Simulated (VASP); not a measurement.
VASP input:

### INCAR
```
ALGO = Normal   ! blocked Davidson
LASPH = .TRUE.
GGA = PE
SYSTEM = Te2Mo
SIGMA = 0.05   ! width (eV)
LREAL = .FALSE.
ISMEAR = 0
LWAVE = .FALSE.
LMAXMIX = 4
LCHARG = .TRUE.
PREC = Accurate
ENCUT = 400   ! plane-wave cut-off (eV)
NELM = 100   ! most electronic steps
EDIFF = 1E-6   ! SCF stop (eV)
```

File POSCAR:
```
Te2Mo
1.0
  3.5545116696   0.0000001692   0.0000000000
 -1.7772561652   3.0782974740   0.0000000000
  0.0000000000   0.0000000000  21.4959042655
Mo Te
1 2
Cartesian
  1.7772575019   1.0260982447  10.7479521327
 -0.0000019975   2.0521993985   8.9384048311
 -0.0000019975   2.0521993985  12.5574994344
```

**KPOINTS**
```
Regular mesh
0
gamma
7 7 1
```

POTCAR, in this order: Mo_sv Te (PBE.64 set). Program: vasp_std.

Translate this PBE calculation to the unnamed code.

One equivalent input (not run):
Unnamed-code input:
```yaml
crystal:
  lattice:
    - [3.5545117, 0.0000002, 0.0000000]
    - [-1.7772562, 3.0782975, 0.0000000]
    - [0.0000000, 0.0000000, 21.4959043]
  atoms:
    - { symbol: Mo, position: [0.6666670, 0.3333330, 0.5000000] }
    - { symbol: Te, position: [0.3333330, 0.6666670, 0.4158190] }
    - { symbol: Te, position: [0.3333330, 0.6666670, 0.5841810] }
kpoints:
  mp_grid: { grid: [7, 7, 1] }
hamiltonian:
  xc: pbe
  pseudopotentials: { kind: paw }
scf:
  occupations: { method: gaussian, width: 0.05 }
  max_iter: 100
output: { forces: true, stress: true, eigenvalues: true }
```
Limits of the translation: each code has its own PAW files, so the cut-off isn't converted (ENCUT is set for VASP's; basis.ecutwfc is left out, and the unnamed code then takes the one that its files recommend); the unnamed code stops its SCF on the density residual and VASP on the energy change (EDIFF).

The cell is a sheet with vacuum, built from a generated structure.
